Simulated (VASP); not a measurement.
Computed with PBE GGA, VASP's PBE PAW potentials (set 64) (plane waves; VASP).

Input for VASP

### KPOINTS
```
Automatic mesh
0
Gamma
8 8 3
0 0 0
```

POSCAR:
```
La
1
    1.9405930000    -3.2402980000     0.0000000000
    1.9405930000     3.2402980000     0.0000000000
    0.0000000000     0.0000000000    12.0553800000
La
4
Direct
  0.0000000000   0.0000000000   0.5000000000
  0.0000000000   0.0000000000   0.0000000000
  0.3333330000   0.6666670000   0.2500000000
  0.6897900000   0.3564560000   0.7500000000
```

### INCAR
```
SYSTEM = La
PREC = Accurate
ENCUT = 400
EDIFF = 1E-6
NELM = 100
ALGO = Normal
LREAL = .FALSE.
LASPH = .TRUE.
ISMEAR = 1
SIGMA = 0.1
GGA = PE
LMAXMIX = 6
LWAVE = .FALSE.
LCHARG = .FALSE.
ISIF = 2
```

POTCAR, in this order: La (PBE.64 set). Program: vasp_std.

Output of the run:

**OUTCAR**
```
 ion  position               nearest neighbor table
   1  0.000  0.000  0.500-
   2  0.000  0.000  0.000-
   3  0.333  0.667  0.250-
   4  0.690  0.356  0.750-
  LATTYP: Found a base centered orthorhombic cell.
 ALAT       =     3.8811860000
 B/A-ratio  =     1.6697463095
 C/A-ratio  =     3.1061072569
 Subroutine PRICEL returns:
 Original cell was already a primitive cell.
 Subroutine GETGRP returns: Found  2 space group operations
The static configuration has the point symmetry C_1 .
 The point group associated with its full space group is C_1h.
The dynamic configuration has the point symmetry C_1 .
 Subroutine INISYM returns: Found  2 space group operations
 Subroutine IBZKPT returns following result:
 Found     68 irreducible k-points:

 Following reciprocal coordinates:
            Coordinates               Weight
  0.000000  0.000000  0.000000      1.000000
  0.125000 -0.000000  0.000000      2.000000
 -0.000000  0.125000  0.000000      2.000000
  0.250000 -0.000000  0.000000      2.000000
...
```

### OSZICAR
```
       N       E                     dE             d eps       ncg     rms          rms(c)
DAV:   1     0.539293384109E+03    0.53929E+03   -0.12769E+04  3544   0.185E+03
DAV:   2     0.988157212792E+02   -0.44048E+03   -0.43554E+03  5392   0.437E+02
DAV:   3    -0.476908082269E+01   -0.10358E+03   -0.10265E+03  6354   0.259E+02
DAV:   4    -0.173739085800E+02   -0.12605E+02   -0.12339E+02  6536   0.875E+01
DAV:   5    -0.192563366063E+02   -0.18824E+01   -0.18269E+01  6984   0.311E+01    0.476E+00
DAV:   6    -0.194795942386E+02   -0.22326E+00   -0.24912E+00  6840   0.111E+01    0.243E+00
DAV:   7    -0.195230949132E+02   -0.43501E-01   -0.51685E-01  6776   0.477E+00    0.797E-01
DAV:   8    -0.195147465486E+02    0.83484E-02   -0.16654E-01  6672   0.238E+00    0.433E-01
DAV:   9    -0.195197389090E+02   -0.49924E-02   -0.23752E-02  6232   0.108E+00    0.194E-01
DAV:  10    -0.195206719711E+02   -0.93306E-03   -0.32611E-03  7056   0.419E-01    0.160E-01
DAV:  11    -0.195219963900E+02   -0.13244E-02   -0.49955E-03  5800   0.462E-01    0.486E-02
DAV:  12    -0.195218878767E+02    0.10851E-03   -0.10226E-03  6848   0.240E-01    0.291E-02
DAV:  13    -0.195218809590E+02    0.69177E-05   -0.19195E-04  6392   0.969E-02    0.160E-02
DAV:  14    -0.195218845914E+02   -0.36325E-05   -0.33431E-05  5456   0.452E-02    0.563E-03
DAV:  15    -0.195218834595E+02    0.11319E-05   -0.19255E-06  3576   0.203E-02    0.278E-03
DAV:  16    -0.195218827267E+02    0.73280E-06   -0.85589E-07  3240   0.171E-02
   1 F= -.19521883E+02 E0= -.19521892E+02  d E =0.282312E-04
```

**OUTCAR**
```
------------------------ aborting loop because EDIFF is reached ----------------------------------------
  FORCE on cell =-STRESS in cart. coord.  units (eV):
  Direction    XX          YY          ZZ          XY          YZ          ZX
  --------------------------------------------------------------------------------------
  Total       -1.3152216     -0.0784469     -0.0086935      0.0715330      0.0000000      0.0000000
  in kB      -13.8988603     -0.8290032     -0.0918698      0.7559386      0.0000000      0.0000000
  external PRESSURE =      -4.9399111 kB  Pullay stress =       0.0000000 kB
  volume of cell :      151.61
      direct lattice vectors                 reciprocal lattice vectors
     1.940593000 -3.240298000  0.000000000     0.257653202 -0.154306795  0.000000000
     1.940593000  3.240298000  0.000000000     0.257653202  0.154306795  0.000000000
     0.000000000  0.000000000 12.055380000     0.000000000  0.000000000  0.082950517
 POSITION                                       TOTAL-FORCE (eV/Angst)
 -----------------------------------------------------------------------------------
      0.00000      0.00000      6.02769         0.009324     -0.000386      0.002528
      0.00000      0.00000      0.00000         0.009324     -0.000386     -0.002528
      1.94059      1.08010      3.01384         0.013134     -0.028691      0.000000
      2.03034     -1.08010      9.04153        -0.031782      0.029463      0.000000
 -----------------------------------------------------------------------------------
    total drift:                               -0.000171     -0.000017     -0.000000
  FREE ENERGIE OF THE ION-ELECTRON SYSTEM (eV)
  ---------------------------------------------------
  free  energy   TOTEN  =       -19.5218827267 eV

  energy  without entropy=      -19.5219109579  energy(sigma->0) =      -19.52189214
```
(Selected blocks of OUTCAR.)

OUTCAR:
```
 val. band max:        7.6858994513   @ k =   0.1250  -0.2500   0.0000

 cond. band min:       7.6927578104   @ k =   0.2500   0.2500   0.3333


 Fermi energy:         7.6910125461

 k-point     1 :       0.0000    0.0000    0.0000
  band No.  band energies     occupation
      1     -25.2370      2.00000
      2     -25.1392      2.00000
      3     -25.1346      2.00000
      4     -25.0335      2.00000
      5      -9.6073      2.00000
      6      -8.9651      2.00000
      7      -8.9555      2.00000
      8      -8.5040      2.00000
      9      -8.4586      2.00000
     10      -8.4078      2.00000
     11      -8.4031      2.00000
     12      -8.3651      2.00000
     13      -8.3627      2.00000
     14      -8.3081      2.00000
     15      -8.2630      2.00000
     16      -8.2252      2.00000
     17       4.4833      2.00000
     18       5.8086      2.00000
     19       5.8139      2.00000
     20       5.9429      2.00000
     21       8.1802     -0.00000
     22       8.3176     -0.00000
     23       8.6211     -0.00000
     24       8.7087     -0.00000
     25       8.9450     -0.00000
     26       8.9583     -0.00000

 k-point     2 :       0.1250   -0.0000    0.0000
  band No.  band energies     occupation
      1     -25.2162      2.00000
      2     -25.1244      2.00000
      3     -25.1198      2.00000
      4     -25.0251      2.00000
      5      -9.5500      2.00000
      6      -8.9937      2.00000
      7      -8.9873      2.00000
      8      -8.6234      2.00000
      9      -8.5224      2.00000
     10      -8.4879      2.00000
     11      -8.4853      2.00000
     12      -8.4336      2.00000
     13      -8.4064      2.00000
     14      -8.4034      2.00000
     15      -8.2860      2.00000
     16      -8.2507      2.00000
     17       4.8595      2.00000
     18       6.1335      2.00000
     19       6.1364      2.00000
     20       6.2757      2.00000
     21       7.7562      0.11607
     22       8.0365     -0.00001
...
```

The compound is La in the dhcp structure. The cell was not relaxed at this level.
